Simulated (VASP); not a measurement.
These are revPBE GGA, VASP's PBE PAW potentials (set 64) (plane waves; VASP 6.6.1) values and carry that method's errors.

Input for VASP

**INCAR**
```
! general
SYSTEM =Ag2O
PREC   =Accurate
ENCUT  =520
LREAL  =.FALSE.
LASPH  =.TRUE.

! electronic loop
EDIFF  =1E-7
NELM   =100
ALGO   =Normal
LMAXMIX=4

! smearing
ISMEAR =1
SIGMA  =0.1

! functional
GGA    =RE

! ions
ISIF   =2

! output
LWAVE  =.FALSE.
LCHARG =.FALSE.
```

### POSCAR
```
Ag2O
1
    4.8225947201     0.0000000000     0.0000000000
    0.0000000000     4.8225947201     0.0000000000
    0.0000000000     0.0000000000     4.8225947201
Ag O
4 2
Direct
  0.7500000000   0.2500000000   0.7500000000
  0.2500000000   0.7500000000   0.7500000000
  0.7500000000   0.7500000000   0.2500000000
  0.2500000000   0.2500000000   0.2500000000
  0.0000000000   0.0000000000   0.0000000000
  0.5000000000   0.5000000000   0.5000000000
```

File KPOINTS:
```
K-points
0
gamma
6 6 6
0 0 0
```

POTCAR, in this order: Ag O (PBE.64 set). Program: vasp_std.

### Question
What does the run give for the energy per atom (σ→0), pressure, band gap (on the k-mesh)?

### Answer

```json
{
 "energy per atom (σ→0)": "-3.218 eV/atom",
 "band gap (on the k-mesh)": "none (metal, semimetal or under 0.01 eV)",
 "pressure": "1.99 GPa"
}
```

File OSZICAR:
```
...
DAV:  10    -0.193099389360E+02    0.22040E-02   -0.35391E-02  1332   0.105E+00    0.236E-01
DAV:  11    -0.193099016473E+02    0.37289E-04   -0.12937E-03  1600   0.202E-01    0.114E-01
DAV:  12    -0.193099839916E+02   -0.82344E-04   -0.20054E-04  1347   0.113E-01    0.259E-02
DAV:  13    -0.193099764081E+02    0.75835E-05   -0.42678E-05  1866   0.567E-02    0.123E-02
DAV:  14    -0.193099789679E+02   -0.25599E-05   -0.11249E-05  1367   0.192E-02    0.106E-02
DAV:  15    -0.193099781500E+02    0.81794E-06   -0.50677E-06  1590   0.141E-02    0.184E-03
DAV:  16    -0.193099780772E+02    0.72841E-07   -0.36532E-07  1152   0.514E-03
   1 F= -.19309978E+02 E0= -.19310132E+02  d E =0.460655E-03
```

The compound is Ag2O in the cuprite structure. This cell is one point of a volume scan, at 0.97 of the reference volume.
